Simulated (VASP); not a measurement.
# NaTcS3 (Pm-3m) in VASP: further runs, part 2 of 2

VASP 6.6.1. Earlier steps stand in the parts before.

## Step 4: Relaxation of cell and atoms, r2SCAN

This run uses another cell than the first one, of 14.29 Å³/atom.

Input file POSCAR:

```
NaTcS3
1.0
    4.1500000000      0.0000000000      0.0000000000
    0.0000000000      4.1500000000      0.0000000000
    0.0000000000      0.0000000000      4.1500000000
Na Tc S
1 1 3
Direct
    0.0000000000      0.0000000000      0.0000000000
    0.5000000000      0.5000000000      0.5000000000
    0.5000000000      0.5000000000      0.0000000000
    0.0000000000      0.5000000000      0.5000000000
    0.5000000000      0.0000000000      0.5000000000
```

Input file INCAR.step1:

```
SYSTEM = NaTcS3
PREC     = Accurate       ! precision mode
ENCUT    = 600            ! plane-wave cutoff, eV
ISMEAR   = 1              ! smearing method
SIGMA    = 0.1            ! smearing width, eV
LREAL    = .False.        ! projectors in reciprocal space
LASPH    = .True.         ! aspherical terms in the spheres
NELM     = 100            ! most SCF steps
GGA      = PE             ! functional
ALGO     = Normal         ! electronic algorithm
EDIFF    = 1E-4           ! SCF threshold, eV
LWAVE    = .True.         ! write WAVECAR
LCHARG   = .False.        ! write CHGCAR
```

Input file INCAR.step2:

```
SYSTEM = NaTcS3
PREC     = Accurate       ! precision mode
ENCUT    = 600            ! plane-wave cutoff, eV
EDIFF    = 1E-7           ! SCF threshold, eV
ISMEAR   = 1              ! smearing method
SIGMA    = 0.1            ! smearing width, eV
LREAL    = .False.        ! projectors in reciprocal space
LASPH    = .True.         ! aspherical terms in the spheres
NELM     = 100            ! most SCF steps
ALGO     = Normal         ! electronic algorithm
ISIF     = 3              ! what is computed and relaxed
LWAVE    = .False.        ! write WAVECAR
LCHARG   = .False.        ! write CHGCAR
METAGGA  = R2SCAN         ! meta-GGA
LMIXTAU  = .True.       
IBRION   = 2              ! ionic algorithm
NSW      = 80             ! ionic steps
EDIFFG   = -0.01          ! ionic threshold
ISTART   = 1
```

Input file KPOINTS:

```
Automatic mesh
0
Gamma
  5 5 5
  0 0 0
```

Potentials or basis: VASP PAW PBE potentials, release 64 (Na_pv, Tc_pv, S).

Started as:

```sh
cat potpaw_PBE.64/Na_pv/POTCAR potpaw_PBE.64/Tc_pv/POTCAR potpaw_PBE.64/S/POTCAR > POTCAR
cp INCAR.step1 INCAR
mpirun -np 1 vasp_std > vasp.out
cp INCAR.step2 INCAR
mpirun -np 1 vasp_std > vasp.out
```

OUTCAR:

```text
SYSTEM = NaTcS3
   PREC = Accurate
   ENCUT = 600
   EDIFF = 1E-7
   ISMEAR = 1
   LREAL = .False.
   LASPH = .True.
   NELM = 100
   ISIF = 3
   METAGGA = R2SCAN
   IBRION = 2
   NSW = 80
   EDIFFG = -0.01
   ISTART = 1

 ion  position               nearest neighbor table
   1  0.000  0.000  0.000-
   2  0.500  0.500  0.500-   3 2.08   4 2.08   5 2.08   3 2.08   5 2.08   4 2.08
   3  0.500  0.500  0.000-   2 2.08   2 2.08
   4  0.000  0.500  0.500-   2 2.08   2 2.08
   5  0.500  0.000  0.500-   2 2.08   2 2.08

  LATTYP: Found a simple cubic cell.
 ALAT       =     4.1500000000

  Lattice vectors:

 A1 = (   4.1500000000,   0.0000000000,   0.0000000000)
 A2 = (   0.0000000000,   4.1500000000,   0.0000000000)
 A3 = (   0.0000000000,   0.0000000000,   4.1500000000)

Analysis of symmetry for initial positions (statically):
=====================================================================
 Subroutine PRICEL returns:
 Original cell was already a primitive cell.

 Routine SETGRP: Setting up the symmetry group for a
 simple cubic supercell.

 Subroutine GETGRP returns: Found 48 space group operations
 (whereof 48 operations were pure point group operations)
[... 137 lines left out ...]
   LRPA    =     F    only Hartree local field effects (RPA)
 conjugate gradient relaxation of ions
 non-spin polarized calculation
 Methfessel and Paxton  Order N= 1 SIGMA  =   0.10
  energy-cutoff  :      600.00
  volume of cell :       71.47
 maximum number of plane-waves:      2401
 NGX is ok and might be reduce to    36
   NGX = 17   NGY = 17   NGZ = 17

--------------------------------------- Ionic step        1  -------------------------------------------

 number of electron      38.0000003 magnetization

 Free energy of the ion-electron system (eV)
  ---------------------------------------------------
  ext. energy  EPLUGINS =         0.00000000
  ---------------------------------------------------
  free energy    TOTEN  =       -50.26270465 eV

  energy without entropy =      -50.25902567  energy(sigma->0) =      -50.26147832

------------------------ aborting loop because EDIFF is reached ----------------------------------------

  FORCE on cell =-STRESS in cart. coord.  units (eV):
  Direction    XX          YY          ZZ          XY          YZ          ZX
  --------------------------------------------------------------------------------------
  -------------------------------------------------------------------------------------
  Total       31.0226951     31.0226951     31.0226951      0.0000000      0.0000000      0.0000000
  in kB      695.4178227    695.4178227    695.4178227      0.0000000      0.0000000      0.0000000
  external PRESSURE =     695.4178227 kB  Pullay stress =       0.0000000 kB
[... 677 lines left out ...]
--------------------------------------- Ionic step        5  -------------------------------------------

 number of electron      38.0000017 magnetization

 Free energy of the ion-electron system (eV)
  ---------------------------------------------------
  ext. energy  EPLUGINS =         0.00000000
  ---------------------------------------------------
  free energy    TOTEN  =       -55.08702388 eV

  energy without entropy =      -55.08249115  energy(sigma->0) =      -55.08551297

 E-fermi :   4.2725     XC(G=0): -10.0642

 val. band max:        4.2651514917   @ k =   0.4000   0.4000   0.2000
 cond. band min:       4.3426215139   @ k =   0.4000   0.4000   0.4000
 fundamental gap:      0.0774700223
 Fermi energy:         4.2724781408
[... 290 lines left out ...]
  FREE ENERGIE OF THE ION-ELECTRON SYSTEM (eV)
  ---------------------------------------------------
  free  energy   TOTEN  =       -55.0870238782 eV

  energy  without entropy=      -55.0824911486  energy(sigma->0) =      -55.08551297

 reached required accuracy - stopping structural energy minimisation
```

It took 3.4 min on 1 thread of Intel Xeon 6975P-C (Granite Rapids), shared host; peak memory 0.23 GiB.

What came out:

```yaml
Free_energy: -55.0870 eV
Relaxed_volume: 20.40 Å³/atom
Relaxed_cell: a = 4.672 Å, b = 4.672 Å, c = 4.672 Å, α = 90.00°, β = 90.00°, γ = 90.00°
Space_group_after_relaxing_to_0.1_Å: Pm-3m (No. 221)
Energy_gained_by_relaxing: 964.9 meV/atom
Ionic_steps: 5
Pressure_after_relaxing: 0.0 GPa
```

Step by step:
```tsv
step	energy change (eV)	largest force (eV/Å)	pressure (GPa)	volume (Å³)
1	0.0000	0.0000	69.54	71.47
2	-1.1540	0.0000	-14.11	156.78
3	-4.8089	0.0000	-2.03	104.38
4	-4.8221	0.0000	-0.77	102.87
5	-4.8243	0.0000	0.00	101.98
```

Final structure:
```
Na Tc S
1.0
     4.67206    0.00000    0.00000
     0.00000    4.67206    0.00000
     0.00000    0.00000    4.67206
Na Tc S
1 1 3
Direct
  0.00000 0.00000 0.00000
  0.50000 0.50000 0.50000
  0.50000 0.50000 0.00000
  0.00000 0.50000 0.50000
  0.50000 0.00000 0.50000
```

Caveat: the volume moved by over 15 % at a fixed basis, so the end points are rough; the highest band is partly filled, so the run has too few bands; the PAW data sets were made with another functional, which shifts forces and pressure a little.

## Step 5: Relaxation of cell and atoms, r2SCAN

Changes to POSCAR since step 4:

```diff
@@ -2,5 +2,5 @@
 1.0
-    4.1500000000      0.0000000000      0.0000000000
-    0.0000000000      4.1500000000      0.0000000000
-    0.0000000000      0.0000000000      4.1500000000
+    4.6769335295      0.0000000000      0.0000000000
+    0.0000000000      4.6769335295      0.0000000000
+    0.0000000000      0.0000000000      4.6769335295
 Na Tc S
```

Input file INCAR.step1:

```
PREC = Accurate
ENCUT = 600
ISMEAR = 1
SIGMA = 0.1
LREAL = F
LASPH = T
NELM = 60
GGA = PE
ALGO = Normal
EDIFF = 1E-4
LWAVE = T
LCHARG = F
```

Input file INCAR.step2:

```
PREC = Accurate
ENCUT = 600
EDIFF = 1E-7
ISMEAR = 1
SIGMA = 0.1
LREAL = F
LASPH = T
NELM = 60
ALGO = Normal
ISIF = 3
LWAVE = F
LCHARG = F
METAGGA = R2SCAN
LMIXTAU = T
IBRION = 2
NSW = 80
EDIFFG = -0.01
ISTART = 1
```

Input file KPOINTS:

```
Automatic mesh
0
Gamma
  5 5 5
```

Potentials or basis: VASP PAW PBE potentials, release 64 (Na_pv, Tc_pv, S).

Started as:

```sh
cat potpaw_PBE.64/Na_pv/POTCAR potpaw_PBE.64/Tc_pv/POTCAR potpaw_PBE.64/S/POTCAR > POTCAR
cp INCAR.step1 INCAR
mpirun -np 1 vasp_std > vasp.out
cp INCAR.step2 INCAR
mpirun -np 1 vasp_std > vasp.out
```

OUTCAR:

```text
PREC = Accurate
   ENCUT = 600
   EDIFF = 1E-7
   ISMEAR = 1
   LREAL = F
   LASPH = T
   NELM = 60
   ISIF = 3
   METAGGA = R2SCAN
   IBRION = 2
   NSW = 80
   EDIFFG = -0.01
   ISTART = 1

 ion  position               nearest neighbor table
   1  0.000  0.000  0.000-
   2  0.500  0.500  0.500-   3 2.34   4 2.34   5 2.34   3 2.34   5 2.34   4 2.34
   3  0.500  0.500  0.000-   2 2.34   2 2.34
   4  0.000  0.500  0.500-   2 2.34   2 2.34
   5  0.500  0.000  0.500-   2 2.34   2 2.34

  LATTYP: Found a simple cubic cell.
 ALAT       =     4.6769335295

  Lattice vectors:

 A1 = (   4.6769335295,   0.0000000000,   0.0000000000)
[... 175 lines left out ...]
  Direction    XX          YY          ZZ          XY          YZ          ZX
  --------------------------------------------------------------------------------------
  -------------------------------------------------------------------------------------
  Total       -0.1395548     -0.1395548     -0.1395548      0.0000000      0.0000000     -0.0000000
  in kB       -2.1856050     -2.1856050     -2.1856050      0.0000000      0.0000000     -0.0000000
  external PRESSURE =      -2.1856050 kB  Pullay stress =       0.0000000 kB
[... 65 lines left out ...]
--------------------------------------- Ionic step        3  -------------------------------------------

 number of electron      37.9999994 magnetization

 Free energy of the ion-electron system (eV)
  ---------------------------------------------------
  ext. energy  EPLUGINS =         0.00000000
  ---------------------------------------------------
  free energy    TOTEN  =       -55.10327447 eV

  energy without entropy =      -55.09874084  energy(sigma->0) =      -55.10176326

 E-fermi :   4.2658     XC(G=0): -10.0605

 val. band max:        4.2584756054   @ k =   0.4000   0.4000   0.2000
 cond. band min:       4.3358514896   @ k =   0.4000   0.4000   0.4000
 fundamental gap:      0.0773758842
 Fermi energy:         4.2658024797

 k-point     1 :       0.0000    0.0000    0.0000
  band No.  band energies     occupation
      1     -36.8731      2.00000
      2     -36.8731      2.00000
      3     -36.8731      2.00000
      4     -20.4992      2.00000
      5     -20.4992      2.00000
      6     -20.4992      2.00000
[... 281 lines left out ...]
  FREE ENERGIE OF THE ION-ELECTRON SYSTEM (eV)
  ---------------------------------------------------
  free  energy   TOTEN  =       -55.1032744726 eV

  energy  without entropy=      -55.0987408392  energy(sigma->0) =      -55.10176326

 reached required accuracy - stopping structural energy minimisation
```

OUTCAR.step1:

```text
PREC = Accurate
   ENCUT = 600
   ISMEAR = 1
   LREAL = F
[... 476 lines left out ...]
      2.33847      2.33847      2.33847         0.000000      0.000000      0.000000
      2.33847      2.33847      0.00000         0.000000      0.000000      0.000000
      0.00000      2.33847      2.33847         0.000000      0.000000      0.000000
      2.33847      0.00000      2.33847         0.000000      0.000000      0.000000
 -----------------------------------------------------------------------------------
    total drift:                                0.000000      0.000000     -0.000000

  FREE ENERGIE OF THE ION-ELECTRON SYSTEM (eV)
  ---------------------------------------------------
  free  energy   TOTEN  =       -25.1150301843 eV

  energy  without entropy=      -25.1095317458  energy(sigma->0) =      -25.11319737
```

Run time: 2.2 min. Hardware: 1 thread of Intel Xeon 6975P-C (Granite Rapids), shared host; peak memory 0.28 GiB.

Results:

| Quantity | Value |
| --- | --- |
| Free energy | -55.1033 eV |
| Relaxed volume | 20.41 Å³/atom |
| Relaxed cell | a = 4.673 Å, b = 4.673 Å, c = 4.673 Å, α = 90.00°, β = 90.00°, γ = 90.00° |
| Space group after relaxing (to 0.1 Å) | Pm-3m (No. 221) |
| Energy gained by relaxing | 0.0 meV/atom |
| Ionic steps | 3 |
| Pressure after relaxing | 0.0 GPa |

Step by step:
| step | energy change (eV) | largest force (eV/Å) | pressure (GPa) | volume (Å³) |
| --- | --- | --- | --- | --- |
| 1 | 0.0000 | 0.0000 | -0.22 | 102.30 |
| 2 | -0.0001 | 0.0000 | 0.15 | 101.89 |
| 3 | -0.0002 | 0.0000 | 0.01 | 102.04 |

Final structure:
```
Na Tc S
1.0
     4.67301    0.00000    0.00000
     0.00000    4.67301    0.00000
     0.00000    0.00000    4.67301
Na Tc S
1 1 3
Cartesian
  0.0000 0.0000 0.0000
  2.3365 2.3365 2.3365
  2.3365 2.3365 0.0000
  0.0000 2.3365 2.3365
  2.3365 0.0000 2.3365
```

Levels at points of the mesh, in eV from the Fermi level:
| k point | band 15 | band 16 | band 17 | band 18 | band 19 | band 20 | band 21 | band 22 | band 23 |
| --- | --- | --- | --- | --- | --- | --- | --- | --- | --- |
| (0.00, 0.00, 0.00) | -2.15 | -1.32 | -1.32 | -1.32 | -0.57 | -0.57 | -0.57 | -0.16 | -0.16 |

Caveat: the highest band is partly filled, so the run has too few bands; the PAW data sets were made with another functional, which shifts forces and pressure a little.

## Step 6: Overview

```csv
task,cell,cutoff (eV),pressure (GPa),relaxed volume (Å³/atom)
single point,"a = 4.677 Å, 5 atoms",520,-0.2,-
relaxation of cell and atoms,"relaxed from a = 4.150 Å, 5 atoms",600,0.0,20.40
relaxation of cell and atoms,"relaxed from a = 4.677 Å, 5 atoms",600,0.0,20.41
```

Alike in all rows: level r2SCAN; potentials or basis VASP PAW PBE potentials, release 64 (Na_pv, Tc_pv, S); no spin polarisation; k mesh 5 × 5 × 5; smearing methfessel-paxton 0.1 eV.

Caveats: the PAW data sets were made with another functional, which shifts forces and pressure a little; the highest band is partly filled, so the run has too few bands (at least some runs); the volume moved by over 15 % at a fixed basis, so the end points are rough (at least some runs).

Absolute energies hang on the potentials; compare differences alone.
